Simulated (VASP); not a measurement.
Calculation: PBE GGA, VASP's PBE PAW potentials (set 64) (plane waves; VASP).

Input for VASP

KPOINTS:
```
Automatic
0
G
  8 8 8
```

INCAR:
```
ALGO=Normal
EDIFF=1E-7
EDIFFG=-0.01
ENCUT=480
GGA=PE
IBRION=2
ISIF=2
ISMEAR=0
LASPH=.True.
LCHARG=.False.
LREAL=.False.
LWAVE=.False.
NELM=100
NSW=30
PREC=Accurate
SIGMA=0.05
SYSTEM=Mg2Si
```

**POSCAR**
```
Mg2Si
1
    0.0000000000     3.1324521286     3.1801544453
    3.1324521286     0.0000000000     3.1801544453
    3.1324521286     3.1324521286     0.0000000000
Mg Si
2 1
Direct
  0.2500000000   0.2500000000   0.2500000000
  0.7500000000   0.7500000000   0.7500000000
  1.0000000000   0.0000000000   0.0000000000
```

POTCAR, in this order: Mg Si (PBE.64 set). Program: vasp_std.

The resulting files:

**OSZICAR**
```
       N       E                     dE             d eps       ncg     rms          rms(c)
DAV:   1     0.495619482119E+01    0.49562E+01   -0.27211E+03   944   0.685E+02
DAV:   2    -0.916581550284E+01   -0.14122E+02   -0.13173E+02  1312   0.638E+01
DAV:   3    -0.945549743625E+01   -0.28968E+00   -0.28968E+00  1216   0.104E+01
DAV:   4    -0.945747100404E+01   -0.19736E-02   -0.19736E-02  1512   0.945E-01
DAV:   5    -0.945747281809E+01   -0.18141E-05   -0.18141E-05  1232   0.254E-02    0.355E+00
DAV:   6    -0.897051062810E+01    0.48696E+00   -0.12049E+00   984   0.461E+00    0.202E+00
DAV:   7    -0.890109099668E+01    0.69420E-01   -0.39886E-01  1256   0.284E+00    0.937E-01
DAV:   8    -0.890090836434E+01    0.18263E-03   -0.10227E-02  1064   0.758E-01    0.234E-01
DAV:   9    -0.890090068485E+01    0.76795E-05   -0.13337E-04  1512   0.875E-02    0.158E-01
DAV:  10    -0.890097651551E+01   -0.75831E-04   -0.17736E-04  1048   0.783E-02    0.625E-02
DAV:  11    -0.890097140990E+01    0.51056E-05   -0.79630E-06  1160   0.149E-02    0.326E-02
DAV:  12    -0.890096995134E+01    0.14586E-05   -0.10972E-05  1024   0.158E-02    0.443E-03
DAV:  13    -0.890097004774E+01   -0.96396E-07   -0.35129E-07  1184   0.380E-03
   1 F= -.89009700E+01 E0= -.89009504E+01  d E =-.890097E+01
```

OUTCAR:
```
------------------------ aborting loop because EDIFF is reached ----------------------------------------
  FORCE on cell =-STRESS in cart. coord.  units (eV):
  Direction    XX          YY          ZZ          XY          YZ          ZX
  --------------------------------------------------------------------------------------
  Total        0.8698018      0.8698018      0.2956578      0.0000000      0.0000000      0.0000000
  in kB       22.3297469     22.3297469      7.5901937      0.0000000      0.0000000      0.0000000
  external PRESSURE =      17.4165625 kB  Pullay stress =       0.0000000 kB
  volume of cell :       62.41
      direct lattice vectors                 reciprocal lattice vectors
     0.000000000  3.132452129  3.180154445    -0.159619359  0.159619359  0.157225068
     3.132452129  0.000000000  3.180154445     0.159619359 -0.159619359  0.157225068
     3.132452129  3.132452129  0.000000000     0.159619359  0.159619359 -0.157225068
  FREE ENERGIE OF THE ION-ELECTRON SYSTEM (eV)
  ---------------------------------------------------
  free  energy   TOTEN  =        -8.9009700477 eV

  energy  without entropy=       -8.9009307909  energy(sigma->0) =       -8.90095042

 reached required accuracy - stopping structural energy minimisation
```
(Selected blocks of OUTCAR.)

The compound is Mg2Si in the antifluorite structure. This cell was strained or had an atom moved on purpose.
